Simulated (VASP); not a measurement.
Computed with PBE GGA, VASP's PBE PAW potentials (set 64) (plane waves; VASP).

VASP input:

### KPOINTS
```
Automatic mesh
0
Gamma
2 2 2
0 0 0
```

### POSCAR
```
Er
1
    3.4552620000     0.0000000000     0.0000000000
   -1.7276310000     2.9923440000     0.0000000000
    0.0000000000     0.0000000000    11.1173270000
Er
4
Direct
  0.0000000000   0.0000000000   0.0000000000
  0.0000000000   0.0000000000   0.5000000000
  0.3333330000   0.6666670000   0.2500000000
  0.6666670000   0.3333330000   0.7500000000
```

**INCAR**
```
ALGO  =  Normal
EDIFF  =  1E-03
ENCUT  =  240
GGA  =  PE
ISIF  =  2
ISMEAR  =  0
LASPH  =  T
LCHARG  =  F
LMAXMIX  =  6
LREAL  =  F
LWAVE  =  F
NELM  =  100
PREC  =  Accurate
SIGMA  =  0.136
SYSTEM  =  Er
```

POTCAR, in this order: Er_3 (PBE.64 set). Program: vasp_std.

What VASP printed:

**OSZICAR**
```
       N       E                     dE             d eps       ncg     rms          rms(c)
DAV:   1     0.103854572914E+03    0.10385E+03   -0.12490E+04   320   0.122E+03
DAV:   2    -0.480156121404E+01   -0.10866E+03   -0.10723E+03   288   0.702E+02
DAV:   3    -0.188988850735E+02   -0.14097E+02   -0.13673E+02   312   0.121E+02
DAV:   4    -0.206370734067E+02   -0.17382E+01   -0.15492E+01   320   0.310E+01
DAV:   5    -0.208856635252E+02   -0.24859E+00   -0.24404E+00   304   0.731E+00    0.221E+01
DAV:   6    -0.209305713526E+02   -0.44908E-01   -0.38755E-01   296   0.544E+00    0.130E+01
DAV:   7    -0.209693177067E+02   -0.38746E-01   -0.14577E-01   280   0.533E+00    0.665E-01
DAV:   8    -0.209699841299E+02   -0.66642E-03   -0.15874E-02   208   0.144E+00    0.269E-01
DAV:   9    -0.209700839076E+02   -0.99778E-04   -0.32452E-03   160   0.676E-01
   1 F= -.20970084E+02 E0= -.20951886E+02  d E =-.363965E-01
```

### OUTCAR
```
------------------------ aborting loop because EDIFF is reached ----------------------------------------
  FORCE on cell =-STRESS in cart. coord.  units (eV):
  Direction    XX          YY          ZZ          XY          YZ          ZX
  --------------------------------------------------------------------------------------
  Total       -9.0472210     -9.0472169      1.5259781      0.0000000      0.0000000     -0.0000000
  in kB     -126.1051716   -126.1051152     21.2699273      0.0000000      0.0000000     -0.0000000
  external PRESSURE =     -76.9801198 kB  Pullay stress =       0.0000000 kB
  volume of cell :      114.95
      direct lattice vectors                 reciprocal lattice vectors
     3.455262000  0.000000000  0.000000000     0.289413654  0.167093088  0.000000000
    -1.727631000  2.992344000  0.000000000     0.000000000  0.334186176  0.000000000
     0.000000000  0.000000000 11.117327000     0.000000000  0.000000000  0.089949679
 POSITION                                       TOTAL-FORCE (eV/Angst)
 -----------------------------------------------------------------------------------
      0.00000      0.00000      0.00000         0.000000      0.000000     -0.000000
      0.00000      0.00000      5.55866         0.000000      0.000000     -0.000000
     -0.00000      1.99490      2.77933        -0.000000     -0.000000      0.000000
      1.72763      0.99745      8.33800        -0.000000      0.000000     -0.000000
 -----------------------------------------------------------------------------------
    total drift:                                0.000000     -0.000000      0.000000
  FREE ENERGIE OF THE ION-ELECTRON SYSTEM (eV)
  ---------------------------------------------------
  free  energy   TOTEN  =       -20.9700839076 eV

  energy  without entropy=      -20.9336874157  energy(sigma->0) =      -20.95188566
```
(Selected blocks of OUTCAR.)

**OUTCAR**
```
 val. band max:        2.9858767318   @ k =   0.5000   0.0000   0.0000

 cond. band min:       3.7502760835   @ k =   0.5000   0.0000   0.5000


 Fermi energy:         3.6569041587

 k-point     1 :       0.0000    0.0000    0.0000
  band No.  band energies     occupation
      1     -21.6038      2.00000
      2     -21.2466      2.00000
      3     -21.2335      2.00000
      4     -20.8828      2.00000
      5     -20.8828      2.00000
      6     -20.8483      2.00000
      7     -20.8401      2.00000
      8     -20.8401      2.00000
      9     -20.8192      2.00000
     10     -20.8192      2.00000
     11     -20.7758      2.00000
     12     -20.7758      2.00000
     13      -2.3058      2.00000
     14      -0.6559      2.00000
     15      -0.6219      2.00000
     16       0.9411      2.00000
     17       4.2528      0.00000
     18       4.2861      0.00000
     19       4.3426      0.00000
     20       5.2774      0.00000
     21       5.3801      0.00000
     22       5.5209      0.00000

 k-point     2 :       0.5000    0.0000    0.0000
  band No.  band energies     occupation
      1     -21.5158      2.00000
      2     -21.4921      2.00000
      3     -21.3736      2.00000
      4     -21.3380      2.00000
      5     -21.2024      2.00000
      6     -21.1489      2.00000
      7     -21.0441      2.00000
      8     -21.0244      2.00000
      9     -20.9656      2.00000
     10     -20.9561      2.00000
     11     -20.9445      2.00000
     12     -20.8643      2.00000
     13       0.9167      2.00000
     14       1.1105      2.00000
     15       1.7401      2.00000
     16       1.8414      2.00000
     17       2.6999      2.00000
     18       2.8035      2.00000
     19       2.9859      2.00000
     20       3.9301      0.00450
     21       4.1793      0.00000
     22       5.0459      0.00000

 k-point     3 :       0.0000    0.0000    0.5000
  band No.  band energies     occupation
      1     -21.4999      2.00000
...
```

The 4f electrons are frozen in the core of the lanthanide potential, so 4f levels and their magnetism are missing. At this cut-off the stress carries a Pulay error, which pulls relaxed volumes low.

The structure was generated: Er was put into a double-hcp cell, whereas erbium metal is hcp. The cell was not relaxed at this level. The k-mesh is coarse (spacing up to 1.05 per Å, 2π included), far too coarse for a metal: the gap between the printed band edges is an artefact of it, and the energy and stress are not converged in it. The run is one of a series of settings (EDIFF = 1E-03, ENCUT = 240, ISPIN removed, the spin start removed, SIGMA = 0.136, KPOINTS 2×2×2 Γ-centred mesh, POTCAR Er_3 (PBE.64 set) against the base run), some of them coarse on purpose.
